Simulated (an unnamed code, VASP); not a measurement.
# Zr2Ta2CNO2F2 (Ta2CF2 MXene under Zr2NO2 MXene, AA): VASP beside the unnamed code, part 2 of 2

Wanted: the spread between two codes on one cell, functional and k mesh. The structure shown is the end of the unnamed-code relaxation below.

VASP 6.6.1 and the unnamed code.

So far: Starting point; the unnamed code: relaxation, PBEsol with D3(BJ).

### Step 3. VASP: single point, PBEsol with D3(BJ)

Level of this step: PBEsol with D3(BJ), zero-moment start; plane waves and PAW (F, Ta_pv, C, O, Zr_sv, N) (VASP).

The same cell, functional, mesh and smearing now go to VASP, with its own data sets.

Lines of VASP's logs that name or quote its potential files are left out.

INCAR

```
SYSTEM = Zr2Ta2CNO2F2
PREC = Accurate
ENCUT = 520
EDIFF = 1E-06
NELM = 200
ISMEAR = -1
SIGMA = 0.05
LREAL = .FALSE.
ALGO = Normal
GGA = PS
IVDW = 12
NBANDS = 55
ISPIN = 2
MAGMOM = -0 -0 -0 -0 0 0 0 0 0 -0
LASPH = .TRUE.
LMAXMIX = 4
LORBIT = 11
LWAVE = .FALSE.
LCHARG = .FALSE.
ISIF = 2
LDIPOL = .TRUE.
IDIPOL = 3
DIPOL = 0.5 0.5 0.498
LVHAR = .TRUE.
GGA_COMPAT = .FALSE.
NELMDL = -8
KPAR = 2
```

POSCAR

```
Zr2Ta2CNO2F2
1.0
    3.1957896641      0.0000000000      0.0000000000
   -1.5978948321      2.7676350343      0.0000000000
    0.0000000000      0.0000000000     55.6103526729
F Ta C O Zr N
2 2 1 2 2 1
Direct
    0.3333333333      0.6666666667      0.3941200775
    0.6666666667      0.3333333333      0.4805255024
    0.6666666667      0.3333333333      0.4187978406
    0.3333333333      0.6666666667      0.4574993093
    0.0000000000      0.0000000000      0.4380235749
    0.3333333333      0.6666666667      0.5152994143
    0.6666666667      0.3333333333      0.5992371268
    0.6666666667      0.3333333333      0.5334270239
    0.3333333333      0.6666666667      0.5814785339
    0.0000000000      0.0000000000      0.5573671227
```

KPOINTS

```
Automatic mesh
0
Gamma
12 12 1
0 0 0
```

The projector-augmented-wave data sets are F, Ta_pv, C, O, Zr_sv and N (PBE family, release 64).

Launch:

```sh
$ mpirun -np 2 vasp_std
```

Numbers of over 12 decimals in the logs are rounded to 6 here.

Log:

```text
[banner, memory and clock lines left out]
running    2 mpi-ranks, on    1 nodes
 distrk:  each k-point on    1 cores,    2 groups
 distr:  one band on    1 cores,    1 groups

 POSCAR found type information on POSCAR F TaC O ZrN
 POSCAR found :  6 types and      10 ions
|                                                                             |
|               ----> ADVICE to this user running VASP <----                  |
|                                                                             |
|     You enforced a specific xc type in the INCAR file but a different       |
|     [... a line on the potential file left out ...]
|     I HOPE YOU KNOW WHAT YOU ARE DOING!                                     |
|                                                                             |

 LDA part: xc-table for (Slater+PW92), standard interpolation
|                                                                             |
|           W    W    AA    RRRRR   N    N  II  N    N   GGGG   !!!           |
|           W    W   A  A   R    R  NN   N  II  NN   N  G    G  !!!           |
|           W    W  A    A  R    R  N N  N  II  N N  N  G       !!!           |
|           W WW W  AAAAAA  RRRRR   N  N N  II  N  N N  G  GGG   !            |
|           WW  WW  A    A  R   R   N   NN  II  N   NN  G    G                |
|           W    W  A    A  R    R  N    N  II  N    N   GGGG   !!!           |
|                                                                             |
|     One of the lattice vectors is very long (>50 A), but AMIN is rather     |
|     large. This can spoil convergence since charge sloshing might occur     |
|     along the long lattice vector. If problems with convergence are         |
|     observed, try to decrease AMIN to a smaller value (e.g. 0.01).          |
|     Note: This warning only applies if the self-consistency cycle is        |
|     used.                                                                   |
|                                                                             |

 POSCAR, INCAR and KPOINTS ok, starting setup
 FFT: planning ... GRIDC
 FFT: planning ... GRID_SOFT
 FFT: planning ... GRID
 WAVECAR not read
 entering main loop
       N       E                     dE             d eps       ncg     rms          rms(c)
DAV:   1     0.804712830350E+03    0.80471E+03   -0.39964E+04  5092   0.122E+03
DAV:   2    -0.206321215687E+02   -0.82534E+03   -0.80214E+03  5536   0.345E+02
DAV:   3    -0.106803272715E+03   -0.86171E+02   -0.85025E+02  5608   0.106E+02
DAV:   4    -0.111644672949E+03   -0.48414E+01   -0.48196E+01  6792   0.230E+01
DAV:   5    -0.112058380601E+03   -0.41371E+00   -0.41353E+00  6360   0.383E+00
DAV:   6    -0.112063005218E+03   -0.46246E-02   -0.46242E-02  6113   0.629E-01
DAV:   7    -0.112063146971E+03   -0.14175E-03   -0.14174E-03  6104   0.965E-02
DAV:   8    -0.112063152990E+03   -0.60199E-05   -0.60199E-05  6000   0.189E-02    0.511E+01
DAV:   9    -0.106114794613E+03    0.59484E+01   -0.91757E+01  5484   0.518E+01    0.308E+01
DAV:  10    -0.928023069978E+03   -0.82191E+03   -0.81212E+03  6932   0.129E+02    0.143E+02
DAV:  11    -0.299066853724E+03    0.62896E+03   -0.97516E+02  6115   0.108E+02    0.699E+01
DAV:  12    -0.909698227182E+02    0.20810E+03   -0.13501E+03  5912   0.460E+01    0.292E+01
DAV:  13    -0.104268900498E+03   -0.13299E+02   -0.28643E+02  5392   0.469E+01    0.199E+01
DAV:  14    -0.102162096450E+03    0.21068E+01   -0.24209E+01  5368   0.159E+01    0.132E+01
[...]
DAV:  40    -0.970075678073E+02   -0.40841E-04   -0.29641E-06  4008   0.732E-03    0.933E-03
DAV:  41    -0.970075840127E+02   -0.16205E-04   -0.38283E-06  4154   0.944E-03    0.641E-03
DAV:  42    -0.970075976890E+02   -0.13676E-04   -0.52100E-06  4212   0.120E-02    0.221E-03
DAV:  43    -0.970076063005E+02   -0.86115E-05   -0.19385E-06  4166   0.641E-03    0.898E-04
DAV:  44    -0.970076087714E+02   -0.24709E-05   -0.16406E-07  3034   0.189E-03    0.108E-03
DAV:  45    -0.970076124860E+02   -0.37146E-05   -0.10825E-07  3014   0.123E-03    0.854E-04
DAV:  46    -0.970076153760E+02   -0.28899E-05   -0.16562E-07  3206   0.168E-03    0.518E-04
DAV:  47    -0.970076156510E+02   -0.27502E-06   -0.33584E-08  2692   0.757E-04
   1 F= -.99384095E+02 E0= -.99371579E+02  d E =-.250336E-01  mag=     0.0001
```

From OUTCAR (step 3):

```text
ion  position               nearest neighbor table
   1  0.333  0.667  0.394-   3 2.30   3 2.30   3 2.30
   2  0.667  0.333  0.481-   4 2.25   4 2.25   4 2.25
   3  0.667  0.333  0.419-   5 2.13   5 2.13   5 2.13   1 2.30   1 2.30   1 2.30   4 2.83   4 2.83
                             4 2.83
   4  0.333  0.667  0.457-   5 2.14   5 2.14   5 2.14   2 2.25   2 2.25   2 2.25   3 2.83   3 2.83
                             3 2.83
   5  0.000  0.000  0.438-   3 2.13   3 2.13   3 2.13   4 2.14   4 2.14   4 2.14
   6  0.333  0.667  0.515-   8 2.10   8 2.10   8 2.10
   7  0.667  0.333  0.599-   9 2.09   9 2.09   9 2.09
   8  0.667  0.333  0.533-   6 2.10   6 2.10   6 2.10  10 2.28  10 2.28  10 2.28   9 3.25   9 3.25
                             9 3.25
   9  0.333  0.667  0.581-   7 2.09   7 2.09   7 2.09  10 2.28  10 2.28  10 2.28   8 3.25   8 3.25
                             8 3.25
  10  0.000  0.000  0.557-   8 2.28   8 2.28   8 2.28   9 2.28   9 2.28   9 2.28

  LATTYP: Found a hexagonal cell.
 ALAT       =     3.1957896641
 C/A-ratio  =    17.4011303990

 Subroutine GETGRP returns: Found  6 space group operations
 (whereof  6 operations were pure point group operations)

The static configuration has the point symmetry C_3v.

 Found     19 irreducible k-points:

   k-points           NKPTS =     19   k-points in BZ     NKDIM =     19   number of bands    NBANDS=     55

   dimension x,y,z NGX =    24 NGY =   24 NGZ =  420
   dimension x,y,z NGXF=    48 NGYF=   48 NGZF=  840

   ENCUT  =  520.0 eV  38.22 Ry    6.18 a.u.   5.94  5.94103.40*2*pi/ulx,y,z

   NELECT =      81.0000    total number of electrons

 k-points in reciprocal lattice and weights: Automatic mesh
   0.00000000  0.00000000  0.00000000       0.007
   0.08333333 -0.00000000  0.00000000       0.042
   0.16666667  0.00000000  0.00000000       0.042
   0.25000000  0.00000000  0.00000000       0.042
   0.33333333  0.00000000  0.00000000       0.042
   0.41666667  0.00000000  0.00000000       0.042
   0.50000000  0.00000000  0.00000000       0.021
   0.08333333  0.08333333  0.00000000       0.042
   0.16666667  0.08333333  0.00000000       0.083
[...]
0.33333333  0.25000000  0.00000000       0.083
   0.33333333  0.33333333  0.00000000       0.014

 dipolmoment           0.000000      0.000000      0.057761 electrons x Angstroem

 average (electrostatic) potential at core
       1 -83.5502       2 -83.8065       3 -45.0347       4 -45.1123       5 -57.1506
       6 -77.6117       7 -77.5055       8 -85.5888       9 -85.5754      10 -70.9128

 E-fermi :  -1.3511

 spin component 1
 k-point     1 :       0.0000    0.0000    0.0000
  band No.  band energies     occupation
    ...
     37      -4.4438      1.00000
     38      -4.4438      1.00000
     39      -3.1853      1.00000
     40      -3.1853      1.00000
     41      -1.7617      0.99973
     42      -0.8382      0.00004
     43      -0.8382      0.00004
     44      -0.7753      0.00001
     45      -0.4351      0.00000
     46       0.1609      0.00000
    ...

 k-point     2 :       0.0833   -0.0000    0.0000
  band No.  band energies     occupation
    ...
     37      -4.7291      1.00000
     38      -4.6005      1.00000
     39      -3.3932      1.00000
     40      -3.0169      1.00000
     41      -1.7329      0.99952
     42      -0.9524      0.00034
     43      -0.6096      0.00000
     44      -0.5620      0.00000
     45      -0.3207      0.00000
     46      -0.0613      0.00000
    ...

 k-point     3 :       0.1667    0.0000    0.0000
  band No.  band energies     occupation
    ...
     38      -4.6291      1.00000
     39      -3.8548      1.00000
     40      -2.5459      1.00000
     41      -1.6829      0.99869
     42      -1.3644      0.56633
     43      -0.3700      0.00000
     44      -0.1955      0.00000
     45      -0.1059      0.00000
     46       0.0374      0.00000
     47       0.2772      0.00000
    ...

 k-point     4 :       0.2500    0.0000    0.0000
  band No.  band energies     occupation
    ...
     38      -4.8453      1.00000
     39      -4.3835      1.00000
     40      -1.8450      0.99995
     41      -1.7179      0.99935
     42      -1.5122      0.96168
     43      -0.3195      0.00000
     44       0.1587      0.00000
     45       0.2745      0.00000
     46       0.4457      0.00000
     47       0.5610      0.00000
    ...

 k-point     5 :       0.3333    0.0000    0.0000
  band No.  band energies     occupation
    ...
     36      -5.6891      1.00000
     37      -5.1454      1.00000
     38      -5.1372      1.00000
     39      -4.8365      1.00000
     40      -1.9356      0.99999
     41      -1.1077      0.00763
     42      -1.0105      0.00110
     43       0.0551      0.00000
     44       0.3896      0.00000
     45       0.5626      0.00000
    ...

 k-point     6 :       0.4167    0.0000    0.0000
  band No.  band energies     occupation
    ...
     36      -5.9124      1.00000
     37      -5.2342      1.00000
     38      -5.0424      1.00000
     39      -5.0176      1.00000
     40      -2.0731      1.00000
     41      -0.4065      0.00000
     42      -0.2106      0.00000
     43       0.3933      0.00000
     44       0.5153      0.00000
     45       0.8053      0.00000
    ...

 Edisp (eV)   -2.37648

  Total       0.42515     0.42515     0.17916    -0.00000     0.00000     0.00000
  in kB       1.38489     1.38489     0.58359    -0.00000     0.00000     0.00000
  external pressure =        1.12 kB  Pullay stress =        0.00 kB

  energy-cutoff  :      520.00
  volume of cell :      491.86
      direct lattice vectors                 reciprocal lattice vectors
     3.195789664  0.000000000  0.000000000     0.312911707  0.180659658  0.000000000
    -1.597894832  2.767635034  0.000000000     0.000000000  0.361319317  0.000000000
     0.000000000  0.000000000 55.610352673     0.000000000  0.000000000  0.017982263

 POSITION                                       TOTAL-FORCE (eV/Angst)
 -----------------------------------------------------------------------------------
     -0.00000      1.84509     21.91716        -0.000000      0.000000     -0.021687
      1.59789      0.92255     26.72219        -0.000000     -0.000000      0.038419
      1.59789      0.92255     23.28950        -0.000000      0.000000     -0.041172
     -0.00000      1.84509     25.44170         0.000000      0.000000      0.025954
      0.00000      0.00000     24.35865        -0.000000      0.000000     -0.000145
     -0.00000      1.84509     28.65598        -0.000000      0.000000     -0.028448
      1.59789      0.92255     33.32379         0.000000     -0.000000      0.038847
      1.59789      0.92255     29.66406         0.000000      0.000000     -0.009375
     -0.00000      1.84509     32.33623         0.000000     -0.000000     -0.003661
      0.00000      0.00000     30.99538        -0.000000      0.000000      0.001269
 -----------------------------------------------------------------------------------
    total drift:                                0.000000      0.000000     -0.000129

  FREE ENERGIE OF THE ION-ELECTRON SYSTEM (eV)
  ---------------------------------------------------
  free  energy   TOTEN  =       -99.3840953722 eV

  energy  without entropy=      -99.3590618201  energy(sigma->0) =      -99.37157860

 vacuum level on the upper side and lower side of the slab         3.624         2.442

 total charge
# of ion       s       p       d       tot
------------------------------------------
    1        1.735   4.324   0.000   6.059
    2        1.740   4.340   0.000   6.080
    3        0.287   6.196   2.523   9.005
    4        0.286   6.204   2.506   8.995
    5        0.863   1.639   0.000   2.502
    6        1.567   3.478   0.000   5.045
    7        1.567   3.470   0.000   5.037
    8        2.181   6.056   1.621   9.858
    9        2.182   6.057   1.614   9.853
   10        1.241   2.481   0.000   3.722
--------------------------------------------------
tot         13.650  44.245   8.262  66.157

 magnetization (x)
# of ion       s       p       d       tot
------------------------------------------
    1       -0.000  -0.000   0.000  -0.000
    2       -0.000  -0.000   0.000  -0.000
    3        0.000   0.000   0.000   0.000
    4        0.000   0.000  -0.000   0.000
    5       -0.000  -0.000   0.000  -0.000
    6       -0.000   0.000   0.000  -0.000
    7       -0.000  -0.000   0.000  -0.000
    8        0.000   0.000   0.000   0.000
    9        0.000   0.000   0.000   0.000
   10       -0.000  -0.000   0.000  -0.000
--------------------------------------------------
tot         -0.000  -0.000   0.000   0.000

[... 3 further parts left out ...]
```

This run allows spin, but its moments start at zero, where symmetry between the spins tends to hold them. Its electron count is odd, so without a moment it is a metal by construction.

### Step 4. Differences

Known differences besides the potentials themselves: the unnamed code cuts the interaction across the vacuum, VASP repeats the sheet with a dipole correction (LDIPOL); the data sets hold 85 valence electrons in the unnamed code (on its default PAW (the set named soft_2) files) and 81 in VASP; the cutoff is 420 eV in the unnamed code and 520 eV in VASP; the unnamed code makes its cores anew for this functional, VASP keeps those of its PBE data sets. Total energies have different zeros and are not compared.

The largest component of a force difference here is 41 meV/Å. Where the cell holds vacuum, a pressure given here is an average over it and none of the material.

### Step 5. Results

| Quantity | Value |
| --- | --- |
| r.m.s. force difference (single point, PBEsol with D3(BJ)) | 15 meV/Å |

The r.m.s. force difference is 15 meV/Å (single point, PBEsol with D3(BJ)), beyond the 12 meV/Å picked in this series as the mark of a large difference. The data sets hold unlike numbers of valence electrons (85 in the unnamed code and 81 in VASP), so part of the differences may come from the potentials. What causes the difference of the single point, PBEsol with D3(BJ) pair stays open here. Such differences can come from data sets, numerical settings and the points named under the comparisons, not from the functional's error against experiment.

[Lines on the potential files, build, host, timing and source positions are cut from VASP's logs without a mark.]

[Logs are printed without paths, hosts, clocks, repeated set-up lines and the standing remarks that a program may print on its own settings, such as how far it seeks lower states.]

[Hosts, paths, dates, database ids (printed as entryN), source tags and the programs' standing remarks are cut or masked in the printed files.]

[VASP runs that did not converge can be left out without a line of their own.]
